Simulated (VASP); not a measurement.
```
MnAs
1.0
    2.89337     0.00000     0.00000
    0.00000     2.89337     0.00000
    0.00000     0.00000     2.89337
Mn As
1 1
Cartesian
  0.00000   0.00000   0.00000
  1.44668   1.44668   1.44668
```

Calculation: PBEsol GGA, VASP's PBE PAW potentials (set 64) (plane waves; VASP). Settings: 400 eV cut-off, Gaussian smearing of 0.050 eV, potentials Mn_pv As.

Question: Give the energies of bands 5 to 12 at the high-symmetry points, in eV from the Fermi level.

Answer: 
| band | Γ | X | M | R |
|---|---|---|---|---|
| 5 | -2.80 | -8.85 | -5.93 | -6.26 |
| 6 | -2.80 | -2.15 | -5.93 | -6.26 |
| 7 | 0.01 | -2.15 | -2.84 | -6.26 |
| 8 | 0.01 | -2.09 | -0.89 | 0.86 |
| 9 | 0.01 | 0.12 | -0.89 | 0.86 |
| 10 | 1.04 | 0.94 | 0.81 | 2.45 |
| 11 | 1.04 | 6.07 | 1.22 | 2.45 |
| 12 | 1.04 | 6.07 | 3.42 | 2.45 |

It has no gap at this level: it comes out as a metal or semimetal.

The structure was generated: MnAs was put into the CsCl type type (Pm-3m), which need not be its known phase. It was relaxed first, which changed the volume by -36 %. The run is not spin-polarised, so no magnetic state was tried.
